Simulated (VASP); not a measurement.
VASP runs on Cu$_{2}$LaGe$_{2}$ (space group I4/mmm) share one base input (LDA (Ceperley-Alder, Perdew-Zunger), plane waves, VASP's LDA PAW potentials (set 64)) and change the settings named in each case.

File POSCAR:
```
La(CuGe)2
1
   -2.1103950000     2.1103950000     5.0661750000
    2.1103950000    -2.1103950000     5.0661750000
    2.1103950000     2.1103950000    -5.0661750000
La Cu Ge
1 2 2
Direct
  0.0000000000   0.0000000000   0.0000000000
  0.2500000000   0.7500000000   0.5000000000
  0.7500000000   0.2500000000   0.5000000000
  0.6260600000   0.6260600000   0.0000000000
  0.3739400000   0.3739400000   0.0000000000
```

### KPOINTS
```
K-points
0
G
 7 7 7
0 0 0
```

INCAR:
```
SYSTEM = La(CuGe)2
PREC = Accurate; ENCUT = 300; LREAL = .False.
LASPH = .True.
EDIFF = 1E-6; NELM = 100; ALGO = Normal
LMAXMIX = 6
ISMEAR = 0; SIGMA = 0.05
ISIF = 2
LWAVE = .False.; LCHARG = .False.
```

POTCAR, in this order: La Cu Ge_d (LDA.64 set). Program: vasp_std.

```csv
change,E(σ→0) (eV/atom),pressure (GPa),largest force (eV/Å),−TS (eV)
base run,-5.6581,-6.89,0.108,-0.0042
"GGA = PS, POTCAR La Cu Ge_d (PBE.64 set)",-5.3591,(withheld),0.005,-0.0042
"GGA_COMPAT = .FALSE., LNONCOLLINEAR = .TRUE., LSORBIT = .TRUE., MAGMOM = 0.0 0.0 0.0 0.0 0.0 0.0 0.0 0.0 0.0 0.0 0.0 0.0 0.0 0.0 0.0, program vasp_ncl",-5.7247,-6.91,0.107,-0.0042
KPOINTS 5×5×5 Γ-centred mesh,-5.6599,-6.94,0.209,-0.0040
```

Problem. Fill in the missing entry.

Solution. 
- GGA = PS, POTCAR La Cu Ge_d (PBE.64 set), pressure (GPa): -3.93

The largest force isn't converged with the k-mesh: under LDA it goes from 0.209 eV/Å on the 5×5×5 mesh to 0.108 eV/Å on the 7×7×7 mesh, so its change with the functional can't be trusted.

Energies of different potentials or functionals have different zeros.  At 300 eV the pressure can carry a Pulay error.

Left out are runs that ran out of time, are held back, or changed the cell or the kind of run, fixed moments of cells without a moment, rows past the twelfth, gaps on odd meshes, pressures of charged cells and columns that move by less than the noise.

The structure comes from a computed database's Cu2LaGe2 entry (I4/mmm); how it stands against other phases isn't given here. The cell was not relaxed at this level, forces remain on its atoms.
